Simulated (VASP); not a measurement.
Calculation: PBE GGA, VASP's PBE PAW potentials (set 64) (plane waves; VASP).

VASP ran on this input.

### INCAR
```
SYSTEM = ZrC
PREC = Accurate
ENCUT = 520
EDIFF = 1E-6
NELM = 100
ALGO = Normal
LREAL = .FALSE.
LASPH = .TRUE.
ISMEAR = 1
SIGMA = 0.1
GGA = PE
LMAXMIX = 4
LWAVE = .FALSE.
LCHARG = .FALSE.
ISIF = 2
IBRION = 2
NSW = 40
EDIFFG = -0.01
```

File POSCAR:
```
ZrC
1
    0.0000000000     2.3970000000     2.3970000000
    2.3970000000     0.0000000000     2.3970000000
    2.3970000000     2.3970000000     0.0000000000
Zr C
1 1
Direct
 -0.0146015853   0.0146015853   0.0354609929
  0.5000000000   0.5000000000   0.5000000000
```

KPOINTS:
```
K-points
0
gamma
 10 10 10
```

POTCAR, in this order: Zr_sv C (PBE.64 set). Program: vasp_std.

Task: Predict the energy per atom (σ→0), band gap (on the k-mesh).

Result: 
| Property | Value |
|---|---|
| energy per atom (σ→0) | -936.5 kJ/mol of atoms |
| band gap (on the k-mesh) | none (metal, semimetal or under 0.01 eV) |

File OSZICAR:
```
...
DAV:   5    -0.194118885983E+02   -0.28334E-05   -0.62344E-06  8116   0.257E-02    0.971E-03
DAV:   6    -0.194118895107E+02   -0.91240E-06   -0.11825E-06  5004   0.126E-02
   4 F= -.19411890E+02 E0= -.19411918E+02  d E =-.423159E-01
       N       E                     dE             d eps       ncg     rms          rms(c)
DAV:   1    -0.194118829367E+02    0.56616E-05   -0.89202E-03  6832   0.116E+00    0.131E-02
DAV:   2    -0.194118941197E+02   -0.11183E-04   -0.14636E-04  8296   0.146E-01    0.707E-03
DAV:   3    -0.194118932042E+02    0.91549E-06   -0.41119E-06  8500   0.167E-02
   5 F= -.19411893E+02 E0= -.19411921E+02  d E =-.423196E-01
```

The compound is ZrC in the rock salt structure. In the starting cell atoms are displaced from their ideal sites. This run relaxes the ions in a fixed cell. Symmetry was kept, so distortions that lower it aren't found.
